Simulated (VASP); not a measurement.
Consider the following.

```cif
data_Yb4
_chemical_formula_sum 'Yb4'
_space_group_name_H-M_alt 'Fm-3m'
_space_group_IT_number 225
_space_group_name_Hall '-F 4 2 3'
_cell_length_a 5.42295
_cell_length_b 5.42295
_cell_length_c 5.42295
_cell_angle_alpha 90.000
_cell_angle_beta 90.000
_cell_angle_gamma 90.000
loop_
_atom_site_label
_atom_site_type_symbol
_atom_site_symmetry_multiplicity
_atom_site_Wyckoff_symbol
_atom_site_fract_x
_atom_site_fract_y
_atom_site_fract_z
_atom_site_occupancy
Yb1 Yb 4 a 0.00000 0.00000 0.00000 1
```
(The calculation used a cell of 1 atom; values per cell refer to that cell.)

Method: PBE GGA, VASP's PBE PAW potentials (set 64) (plane waves; VASP). Numerical set-up: 480 eV cut-off, 8×8×8 Γ-centred mesh, Gaussian smearing of 0.050 eV, potentials Yb_2.

The 4f electrons are frozen in the core of the potential, which holds Yb divalent with a full 4f shell. Real Yb shifts towards the trivalent state under pressure, and this is missing from the compressed volumes.

Each relaxation starts from this cell; other phases were not tried.

### Question
The cell is relaxed at 20 GPa. What happens?

### Answer
The volume per atom goes from 39.87 to 22.26 Å³ (-44.2 %), and the cell becomes a = 4.465 Å, b = 4.465 Å, c = 4.465 Å, α = 90.00°, β = 90.00°, γ = 90.00°, space group Fm-3m.

### Question
The cell is relaxed at 30 GPa. What happens?

### Answer
The volume per atom goes from 39.87 to 19.33 Å³ (-51.5 %), and the cell becomes a = b = c = 4.260 Å, α = β = γ = 90.00°, space group Fm-3m.

Failed runs are left out, and for metals the shear rows, which the mesh's noise covers.

The compound is Yb in the fcc structure.
